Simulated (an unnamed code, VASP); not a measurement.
**MoS3: VASP beside the unnamed code**

One calculation is typed for both programs; each brings its own data sets. How far apart do they land? The cell is generated by rule, not measured, and may not be a known phase. Of the first pair: The cell is taken from a series of runs on this material, whose earlier steps may have relaxed, scaled, displaced or heated it; both programs get it as it stands.

Program: the unnamed code. Level of theory: plane waves, with VASP 6.6.1 beside it; PBEsol. Results are calculated unless marked as measured.

### 1. Starting point

Symmetry: Pm-3m, No. 221, cubic system. The conventional cell has a = 4.630 Å, b = 4.630 Å, c = 4.630 Å, α = 90.00°, β = 90.00°, γ = 90.00°. Nearest to Mo lie 6 S at 2.31 Å. S has 2 Mo at 2.31 Å nearest. Farther neighbours and most contacts between anions are not listed.

Coordinates:

```xyz
4
Lattice="4.6298 0.0000 0.0000 0.0000 4.6298 0.0000 0.0000 0.0000 4.6298" Properties=species:S:1:pos:R:3 pbc="T T T"
Mo    0.0000    0.0000    0.0000
S     0.0000    0.0000    2.3149
S     0.0000    2.3149    0.0000
S     2.3149    0.0000    0.0000
```

### 2. VASP: relaxation of cell and atoms, PBEsol, pair 1

The relaxed volume is the usual yardstick between codes: in a stiff, nearly cubic crystal its relative difference is about their pressure difference at one cell divided by the bulk modulus.

Lines of VASP's logs that name or quote its potential files are left out.

INCAR reads:

```
SYSTEM = MoS3
PREC = Accurate
ENCUT = 500
EDIFF = 1E-07
NELM = 120
ISMEAR = 0
SIGMA = 0.1
LREAL = .FALSE.
ALGO = Normal
GGA = PS
NBANDS = 22
LASPH = .TRUE.
LORBIT = 11
LWAVE = .FALSE.
LCHARG = .FALSE.
ISIF = 3
IBRION = 2
NSW = 80
EDIFFG = -0.005
GGA_COMPAT = .FALSE.
NELMIN = 4
KPAR = 2
```

POSCAR reads:

```
MoS3
1.0
    4.6297640000      0.0000000000      0.0000000000
    0.0000000000      4.6297640000      0.0000000000
    0.0000000000      0.0000000000      4.6297640000
Mo S
1 3
Direct
    0.0000000000      0.0000000000      0.0000000000
    0.0000000000      0.0000000000      0.5000000000
    0.0000000000      0.5000000000      0.0000000000
    0.5000000000      0.0000000000      0.0000000000
```

KPOINTS reads:

```
Automatic mesh
0
Gamma
8 8 8
0 0 0
```

The projector-augmented-wave data sets are Mo_sv and S (PBE family, release 64).

Run with:

```
$ mpirun -np 2 vasp_std
```

Numbers of over 12 decimals in the logs are rounded to 6 here.

What it wrote:

```text
[banner, memory and clock lines left out]
running    2 mpi-ranks, on    1 nodes
 distrk:  each k-point on    1 cores,    2 groups
 distr:  one band on    1 cores,    1 groups

 POSCAR found type information on POSCAR MoS
 POSCAR found :  2 types and       4 ions
|                                                                             |
|               ----> ADVICE to this user running VASP <----                  |
|                                                                             |
|     You enforced a specific xc type in the INCAR file but a different       |
|     [... a line on the potential file left out ...]
|     I HOPE YOU KNOW WHAT YOU ARE DOING!                                     |
|                                                                             |

 LDA part: xc-table for (Slater+PW92), standard interpolation
 POSCAR, INCAR and KPOINTS ok, starting setup
 FFT: planning ... GRIDC
 FFT: planning ... GRID_SOFT
 FFT: planning ... GRID
 WAVECAR not read
 entering main loop
       N       E                     dE             d eps       ncg     rms          rms(c)
DAV:   1     0.210200139646E+03    0.21020E+03   -0.15047E+04  1684   0.127E+03
DAV:   2    -0.155834548915E+02   -0.22578E+03   -0.21404E+03  1980   0.301E+02
DAV:   3    -0.275763418104E+02   -0.11993E+02   -0.11600E+02  1908   0.633E+01
DAV:   4    -0.278043010820E+02   -0.22796E+00   -0.22758E+00  1842   0.946E+00
DAV:   5    -0.278102750106E+02   -0.59739E-02   -0.59731E-02  1904   0.149E+00    0.275E+01
DAV:   6    -0.273026993608E+02    0.50758E+00   -0.12233E+01  1666   0.298E+01    0.126E+01
DAV:   7    -0.251797439754E+02    0.21230E+01   -0.94335E+00  1708   0.233E+01    0.798E+00
DAV:   8    -0.249933534713E+02    0.18639E+00   -0.58407E-01  1612   0.612E+00    0.144E+00
DAV:   9    -0.249877377002E+02    0.56158E-02   -0.40097E-02  1830   0.126E+00    0.615E-01
DAV:  10    -0.249876215743E+02    0.11613E-03   -0.26595E-03  1684   0.427E-01    0.196E-01
DAV:  11    -0.249881189930E+02   -0.49742E-03   -0.68263E-04  1668   0.186E-01    0.597E-02
DAV:  12    -0.249882684994E+02   -0.14951E-03   -0.10261E-04  1720   0.589E-02    0.134E-02
DAV:  13    -0.249883223428E+02   -0.53843E-04   -0.44144E-05  1618   0.319E-02    0.107E-02
DAV:  14    -0.249883246738E+02   -0.23309E-05   -0.20142E-06  1822   0.808E-03    0.449E-03
DAV:  15    -0.249883254752E+02   -0.80141E-06   -0.83996E-07  1594   0.457E-03    0.818E-04
DAV:  16    -0.249883255452E+02   -0.70084E-07   -0.76605E-08  1342   0.168E-03
   1 F= -.24988326E+02 E0= -.24983201E+02  d E =-.249883E+02
 curvature:   0.00 expect dE= 0.000E+00 dE for cont linesearch  0.000E+00
 trial: gam= 0.00000 g(F)=  0.000E+00 g(S)=  0.716E-04 ort = 0.000E+00 (trialstep = 0.100E+01)
 search vector abs. value=  0.716E-04
 bond charge predicted
       N       E                     dE             d eps       ncg     rms          rms(c)
DAV:   1    -0.249890880829E+02   -0.76261E-03   -0.15755E-02  1726   0.110E+00    0.311E-01
DAV:   2    -0.249886976578E+02    0.39043E-03   -0.26106E-03  1726   0.510E-01    0.128E-01
DAV:   3    -0.249883549050E+02    0.34275E-03   -0.49799E-04  1660   0.206E-01    0.458E-02
DAV:   4    -0.249883184538E+02    0.36451E-04   -0.15925E-04  1642   0.943E-02    0.218E-02
DAV:   5    -0.249883213093E+02   -0.28555E-05   -0.37405E-06  2102   0.142E-02    0.149E-02
DAV:   6    -0.249883236243E+02   -0.23150E-05   -0.10467E-06  1624   0.641E-03    0.212E-03
DAV:   7    -0.249883234813E+02    0.14298E-06   -0.20241E-07  1434   0.327E-03    0.104E-03
DAV:   8    -0.249883234648E+02    0.16496E-07   -0.23516E-08  1028   0.130E-03
   2 F= -.24988323E+02 E0= -.24983234E+02  d E =0.208041E-05
 trial-energy change:    0.000002  1 .order    0.000003   -0.000072    0.000077
 step:   0.4890(harm=  0.4802)  dis= 0.00000  next Energy=   -24.988343 (dE=-0.176E-04)
 bond charge predicted
       N       E                     dE             d eps       ncg     rms          rms(c)
DAV:   1    -0.249885445944E+02   -0.22111E-03   -0.41162E-03  1702   0.564E-01    0.158E-01
DAV:   2    -0.249884454108E+02    0.99184E-04   -0.68433E-04  1702   0.261E-01    0.656E-02
DAV:   3    -0.249883553172E+02    0.90094E-04   -0.12995E-04  1648   0.105E-01    0.236E-02
DAV:   4    -0.249883450406E+02    0.10277E-04   -0.41335E-05  1624   0.483E-02    0.110E-02
DAV:   5    -0.249883443179E+02    0.72278E-06   -0.99713E-07  2060   0.731E-03    0.755E-03
DAV:   6    -0.249883432481E+02    0.10698E-05   -0.26163E-07  1528   0.324E-03    0.110E-03
DAV:   7    -0.249883433130E+02   -0.64922E-07   -0.57396E-08  1082   0.175E-03
   3 F= -.24988343E+02 E0= -.24983236E+02  d E =-.177677E-04
 curvature:  -0.24 expect dE=-0.137E-08 dE for cont linesearch -0.137E-08
 trial: gam= 0.00000 g(F)=  0.774E-68 g(S)=  0.571E-08 ort =-0.640E-06 (trialstep = 0.898E+00)
 search vector abs. value=  0.581E-08
 reached required accuracy - stopping structural energy minimisation
```

OUTCAR, selected parts (step 2):

```text
ion  position               nearest neighbor table
   1  0.000  0.000  0.000-   2 2.31   3 2.31   4 2.31   2 2.31   3 2.31   4 2.31
   2  0.000  0.000  0.500-   1 2.31   1 2.31
   3  0.000  0.500  0.000-   1 2.31   1 2.31
   4  0.500  0.000  0.000-   1 2.31   1 2.31

  LATTYP: Found a simple cubic cell.
 ALAT       =     4.6297640000

 Subroutine GETGRP returns: Found 48 space group operations
 (whereof 48 operations were pure point group operations)

The static configuration has the point symmetry O_h .

 Found     35 irreducible k-points:

   k-points           NKPTS =     35   k-points in BZ     NKDIM =     35   number of bands    NBANDS=     22

   dimension x,y,z NGX =    36 NGY =   36 NGZ =   36
   dimension x,y,z NGXF=    72 NGYF=   72 NGZF=   72

   ENCUT  =  500.0 eV  36.75 Ry    6.06 a.u.   8.44  8.44  8.44*2*pi/ulx,y,z

   NELECT =      32.0000    total number of electrons

 k-points in reciprocal lattice and weights: Automatic mesh
   0.00000000  0.00000000  0.00000000       0.002
   0.12500000  0.00000000  0.00000000       0.012
   0.25000000  0.00000000  0.00000000       0.012
   0.37500000  0.00000000  0.00000000       0.012
   0.50000000  0.00000000  0.00000000       0.006
   0.12500000  0.12500000  0.00000000       0.023
   0.25000000  0.12500000  0.00000000       0.047
   0.37500000  0.12500000  0.00000000       0.047
   0.50000000  0.12500000  0.00000000       0.023
[...]
0.50000000  0.50000000  0.37500000       0.012
   0.50000000  0.50000000  0.50000000       0.002

 average (electrostatic) potential at core
       1 -79.2246       2 -88.3450       3 -88.3450       4 -88.3450

 E-fermi :   3.1805

 k-point     1 :       0.0000    0.0000    0.0000
  band No.  band energies     occupation
    ...
     15       2.1045      2.00000
     16       2.1045      2.00000
     17       2.8244      2.00000
     18       2.8244      2.00000
     19       2.8244      2.00000
     20       3.9084      0.00000
     21       3.9084      0.00000
     22       7.6693      0.00000

 k-point     2 :       0.1250    0.0000    0.0000
  band No.  band energies     occupation
    ...
     15       2.0992      2.00000
     16       2.4306      2.00000
     17       2.4306      2.00000
     18       3.0899      1.80026
     19       3.0899      1.80026
     20       3.9137      0.00000
     21       4.7822      0.00000
     22       7.8975      0.00000

 k-point     3 :       0.2500    0.0000    0.0000
  band No.  band energies     occupation
    ...
     13       1.3668      2.00000
     14       1.5486      2.00000
     15       1.8666      2.00000
     16       2.5517      2.00000
     17       2.5517      2.00000
     18       3.8309      0.00000
     19       3.8309      0.00000
     20       3.9248      0.00000
     21       5.7660      0.00000
     22       8.5745      0.00000

  Total        0.0003974      0.0003974      0.0003974     -0.0000000     -0.0000000      0.0000000
  in kB        0.0064214      0.0064214      0.0064214     -0.0000000     -0.0000000      0.0000000
  external PRESSURE =       0.0064214 kB  Pullay stress =       0.0000000 kB

  energy-cutoff  :      500.00
  volume of cell :       99.16
      direct lattice vectors                 reciprocal lattice vectors
     4.628549602  0.000000000  0.000000000     0.216050402 -0.000000000  0.000000000
     0.000000000  4.628549602  0.000000000    -0.000000000  0.216050402  0.000000000
    -0.000000000 -0.000000000  4.628549602    -0.000000000 -0.000000000  0.216050402

 POSITION                                       TOTAL-FORCE (eV/Angst)
 -----------------------------------------------------------------------------------
      0.00000      0.00000      0.00000        -0.000000     -0.000000      0.000000
     -0.00000     -0.00000      2.31427         0.000000      0.000000      0.000000
      0.00000      2.31427      0.00000        -0.000000     -0.000000      0.000000
      2.31427      0.00000      0.00000        -0.000000     -0.000000      0.000000
 -----------------------------------------------------------------------------------
    total drift:                               -0.000000     -0.000000     -0.000000

  FREE ENERGIE OF THE ION-ELECTRON SYSTEM (eV)
  ---------------------------------------------------
  free  energy   TOTEN  =       -24.9883433130 eV

  energy  without entropy=      -24.9781280562  energy(sigma->0) =      -24.98323568

 reached required accuracy - stopping structural energy minimisation

 total charge
# of ion       s       p       d       tot
------------------------------------------
    1        2.320   6.246   3.897  12.463
    2        1.352   2.315   0.000   3.667
    3        1.352   2.315   0.000   3.667
    4        1.352   2.315   0.000   3.667
--------------------------------------------------
tot          6.376  13.191   3.897  23.465

[... 3 further parts left out ...]
```

CONTCAR:

```
MoS3
   1.00000000000000
     4.6285496024138464    0.0000000000000000    0.0000000000000000
     0.0000000000000000    4.6285496024138464    0.0000000000000000
    -0.0000000000000000   -0.0000000000000000    4.6285496024138464
  Mo              S
     1     3
Direct
     0.0000000000000000    0.0000000000000000    0.0000000000000000
     0.0000000000000000    0.0000000000000000    0.5000000000000000
     0.0000000000000000    0.5000000000000000    0.0000000000000000
     0.5000000000000000    0.0000000000000000    0.0000000000000000
```

The run keeps the 48 symmetry operations of its start, so it cannot find a distortion of lower symmetry.

### 3. The unnamed code: relaxation of cell and atoms, PBEsol, pair 1

Unnamed-code runs on norm-conserving files, of PseudoDojo where its log says so.

The same cell, functional, mesh and smearing now go to the unnamed code, which takes its cutoff from its data sets.

input.yaml reads:

```yaml
crystal:
  lattice:
    - [4.6297635564, 0.0, 0.0]
    - [0.0, 4.6297635564, 0.0]
    - [0.0, 0.0, 4.6297635564]
  atoms:
    - { symbol: Mo, position: [0.0, 0.0, 0.0] }
    - { symbol: S, position: [0.0, 0.0, 0.5] }
    - { symbol: S, position: [0.0, 0.5, 0.0] }
    - { symbol: S, position: [0.5, 0.0, 0.0] }
kpoints:
  mp_grid: { grid: [8, 8, 8] }
hamiltonian:
  xc: pbesol
  pseudopotentials: { kind: nc, accuracy: standard }
scf:
  occupations: { method: gaussian, width: 0.1 }
output:
  forces: true
  stress: true
  eigenvalues: true
relax:
  adjacent_minimum: "off"
  f_tol: 0.005
  max_steps: 80
  cell: { stress_tol: 0.05 }
```

Run with:

```
$ dft run input.yaml --threads 4 --pin off --max-ram 7168MiB --backend cpu --events-out ev --progress --plain --runs-dir out
```

What it wrote:

```text
Engine: dft, aarch64-unknown-linux-gnu
Pseudopotentials: kind: nc
Pseudopotential: Mo, nc, valence charge 14, recommended cutoff 1088.45545 eV (normal), Mo.nc.paw (PseudoDojo's, or run here from an input of PseudoDojo's; its table is named by hamiltonian.pseudopotentials.accuracy)
Pseudopotential: S, nc, valence charge 6, recommended cutoff 707.496042 eV (normal), S.nc.paw (PseudoDojo's, or run here from an input of PseudoDojo's; its table is named by hamiltonian.pseudopotentials.accuracy)
Functional definition: PBEsol
  exchange = pbesol_x
  correlation = pbesol_c
Crystal: 4 atoms, lattice volume = 99.238 Å³
Basis set: ecut = 1088.45545 eV, 8217 PW (Γ), exchange–correlation on 100×100×100 points (8 copies of the dense FFT grid, shifted against one another)
Bands: 20, of which v1, the nominal top of the filled ones, is band 16 counted from 1 (15 counted from 0)
Symmetry: 48 space group operations
Space group: Pm-3m (ITA 221), of the structure as read, at distance tolerance 4.6e-5 Å
k-points: 35 of 512
Non-local potential: Mo, projectors of the file, l = 0: 2, l = 1: 2, l = 2: 2
Non-local potential: S, projectors of the file, l = 0: 2, l = 1: 2, l = 2: 2
Initial density: superposition of atomic densities (chi_scale 0.1, normalization cell, long waves kept (reshape's long-wave potential 0.00 eV rms))
Initial wavefunctions: pseudopotential atomic-orbital guess
Functional: x = pbesol(κ = 0.804, μ = 0.123457), c = pbesol(β = 0.046)
SCF iter   1: F=—  HF=-2812.879612 eV  |F-HF|=—  |Δ(HF+E_count)|=         —  Δρ=6.73e-2  dr2=7.01e0  ethr=3.10e-3  ⟨swp⟩=8.0  Hψ=4281  notcnv=0
preconditioner: auto → LDOS  [metal: Δε(μ)=0.006 eV  Ē_g=7.456 eV  σ=0.100 eV  W_gap=0.04  n_scr=18 (ndim 8)  ℏωp=18.3 eV  f_vac=0.103  D(μ)=4.37/eV (n_scr^D=32)  β→1.0]
SCF iter   2: F=—  HF=-2811.747728 eV  |F-HF|=—  |Δ(HF+E_count)|=    1.13e0  Δρ=1.36e-2  dr2=6.52e-2  ethr=3.10e-3  ⟨swp⟩=3.4  Hψ=1829  notcnv=0
SCF iter   3: F=—  HF=-2811.742047 eV  |F-HF|=—  |Δ(HF+E_count)|=   5.68e-3  Δρ=2.79e-3  dr2=9.74e-3  ethr=2.04e-4  ⟨swp⟩=2.9  Hψ=1345  notcnv=0
SCF iter   4: F=—  HF=-2811.741002 eV  |F-HF|=—  |Δ(HF+E_count)|=   1.05e-3  Δρ=2.82e-4  dr2=3.67e-5  ethr=3.04e-5  ⟨swp⟩=2.1  Hψ=881  notcnv=0
SCF iter   5: F=—  HF=-2811.740743 eV  |F-HF|=—  |Δ(HF+E_count)|=   2.58e-4  Δρ=5.11e-5  dr2=1.48e-6  ethr=1.15e-7  ⟨swp⟩=3.0  Hψ=1469  notcnv=0
SCF iter   6: F=-2811.740743 eV  HF=-2811.740743 eV  |F-HF|=3.69e-8  |Δ(HF+E_count)|=   1.04e-7  Δρ=9.60e-6  dr2=6.65e-8  ethr=3.13e-10  ⟨swp⟩=10.2  Hψ=4594  notcnv=0
SCF 1 converged in 6 iterations: F = -2811.740743 eV  dr2 = 6.65e-8
relax step   1: F+E_penalty+E_count = -2811.74074303 eV  Δ(F+E_penalty+E_count) = +0.000e0 eV  max|allowed force component| = 5.588e-30 eV/Å  Δτ_max = 0.0000 Å  P = +0.013 GPa  Ω = 99.238 Å³  (6 SCF iters, dr2 threshold 1.00e-7 eV, accepted)
Initial density: handed on by an earlier stage of this run
Initial wavefunctions: pseudopotential atomic-orbital guess (no wavefunctions were taken with the density)
iter 1 solved again at ethr=2.20e-6 eV; its pass at ethr=3.10e-3 eV (dr2=7.05e-4 eV) is discarded
SCF iter   1: F=—  HF=-2811.741014 eV  |F-HF|=—  |Δ(HF+E_count)|=         —  Δρ=1.15e-5  dr2=7.19e-8  ethr=2.20e-6  ⟨swp⟩=3.9  Hψ=6661  notcnv=0
eigensolver tolerance schedule: the retry pair's looser diagonalisation over-reported the residual by 9806.87 of it (diagonalisation noise at an unbounded share of the residual, at the tolerance the schedule requests for it); recorded, not acted on — ethr = c·dr2/N_el stays at c = 1.0e-1
preconditioner: auto → LDOS  [metal: Δε(μ)=0.038 eV  Ē_g=6.856 eV  σ=0.100 eV  W_gap=0.21  n_scr=18 (ndim 8)  ℏωp=18.3 eV  f_vac=0.143  D(μ)=1.99/eV (n_scr^D=6)  β→1.0]
SCF iter   2: F=—  HF=-2811.740743 eV  |F-HF|=—  |Δ(HF+E_count)|=   2.71e-4  Δρ=4.20e-6  dr2=2.17e-8  ethr=2.25e-10  ⟨swp⟩=4.1  Hψ=2191  notcnv=0
SCF iter   3: F=—  HF=-2811.740743 eV  |F-HF|=—  |Δ(HF+E_count)|=   2.34e-9  Δρ=1.17e-6  dr2=1.82e-9  ethr=6.79e-11  ⟨swp⟩=2.5  Hψ=1062  notcnv=0
SCF iter   4: F=-2811.740743 eV  HF=-2811.740743 eV  |F-HF|=3.64e-12  |Δ(HF+E_count)|=  1.03e-10  Δρ=2.12e-7  dr2=2.07e-11  ethr=1.00e-12  ⟨swp⟩=7.5  Hψ=4581  notcnv=0
SCF 2 converged in 4 iterations: F = -2811.740743 eV  dr2 = 2.07e-11
relax step   2: F+E_penalty+E_count = -2811.74074306 eV  Δ(F+E_penalty+E_count) = -3.058e-8 eV  max|allowed force component| = 5.333e-30 eV/Å  Δτ_max = 0.0000 Å  P = +0.013 GPa  Ω = 99.238 Å³  stress off target by 1.34e-2 GPa  SCF on the basis re-selected at this cell (its energy is not comparable with the rows above)  (4 SCF iters)
basis re-selected at this cell: Δ(F+E_penalty+E_count) = -3.058e-8 eV, ΔP = +0.000 GPa vs the last step (what re-selecting the basis moved, of the pressure what is left beyond the Pulay correction that the steps carried, after the strain that the cell walked since its last selection, with what the two solves' SCF thresholds leave and, on support functions, any second-order correction that the steps lacked; it is no m [...]
SCF converged after 4 iterations
Free energy (F): -2811.740743 eV
Harris-Foulkes:  -2811.740743 eV  (|F-HF|=3.64e-12)
Internal energy: -2811.730768 eV  (E = F + TS)
E sigma→0 (E₀):  -2811.735756 eV
Entropy (-TS):   -0.009975 eV (-2.494 meV/atom)
Fermi energy:    5.310918 eV
--- Per-component energies (eV) ---
  E_band       = -299.640226
  E_kinetic    = 914.534597
  E_local      = -2841.199000  (includes V_loc(G=0)·N_el)
  E_nonlocal   = 359.387243
  E_hartree    = 900.537792
  E_xc         = -532.781728
  E_vxc        = -533.438685  (∫ρ·V_xc dr)
  E_ewald      = -1612.209673
  E_smearing   = -0.009975  (= −TS)
  E_closure    = 0.000000  (closes the sum)
  Σ components = -2811.740743   (vs F -2811.740743, Δ=0.00e0)
--- Forces (eV/Å), atoms counted from 1 ---
  atom   1  Mo    -0.00000000    -0.00000000     0.00000000
  atom   2  S      0.00000000     0.00000000     0.00000000
  atom   3  S      0.00000000    -0.00000000     0.00000000
  atom   4  S      0.00000000    -0.00000000    -0.00000000
  max |Σ_I F_I| component: 6.61e-30 eV/Å
--- Stress (GPa, compression-positive) ---
        0.013432       0.000000       0.000000
        0.000000       0.013432       0.000000
        0.000000       0.000000       0.013432
  P = ⅓ Tr σ = 0.0134 GPa (0.134 kbar)
--- Band table (eV; the first three rows and the last of 35) ---
  k-point 0: bands = [... 12 lower, 3.6580, 4.2417, 4.2417, 4.2417, 4.9537, 4.9537, 4.9537, 6.0169]
  k-point 1: bands = [... 12 lower, 3.6629, 4.1694, 4.2300, 4.5635, 4.5635, 5.2189, 5.2189, 6.0222]
  k-point 2: bands = [... 12 lower, 3.5018, 3.6749, 4.0044, 4.6832, 4.6832, 5.9581, 5.9581, 6.0332]
  k-point 34: bands = [... 12 lower, 0.3671, 5.7853, 5.7853, 5.7853, 7.0943, 7.0943, 7.0943, 9.9568]
--- Relaxed structure (1 steps of the walk, 1 accepted, 1 SCFs on fresh bases) ---
  F+E_penalty+E_count = -2811.74074306 eV   max|allowed force component| = 5.333e-30 eV/Å   (the final SCF, on the basis selected at the relaxed cell)
  cell:  # Å, volume = 99.2376 Å³
    - [4.6297635564, 0.0, 0.0]
    - [0.0, 4.6297635564, 0.0]
    - [0.0, 0.0, 4.6297635564]
  atoms:
    - { symbol: Mo, position: [0.0, 0.0, 0.0] }
    - { symbol: S, position: [0.0, 0.0, 0.5] }
    - { symbol: S, position: [0.0, 0.5, 0.0] }
    - { symbol: S, position: [0.5, 0.0, 0.0] }
```

It took 7.9 s on 4 threads of Arm Neoverse V2, shared host.

### 4. Side by side

Known differences besides the potentials themselves: the cutoff is 1088.46 eV in the unnamed code and 500 eV in VASP; the unnamed code adds a Pulay correction to the stress that steers its cell, VASP none. Total energies have different zeros and are not compared.

The two programs side by side:

| quantity | unnamed code | VASP | difference |
| --- | --- | --- | --- |
| volume (Å³) | 99.24 | 99.16 | +0.08 % |
| edge a after relaxation, in the typed setting (Å) | 4.630 | 4.628 | +0.03 % |

(Part 1 of 2 ends here.)

[Lines on the potential files, build, host, timing and source positions are cut from VASP's logs without a mark.]

[Logs are printed without paths, hosts, clocks, repeated set-up lines and the standing remarks that a program may print on its own settings, such as how far it seeks lower states.]

[Hosts, paths, dates, database ids (printed as entryN), source tags and the programs' standing remarks are cut or masked in the printed files.]

[VASP runs that did not converge can be left out without a line of their own.]
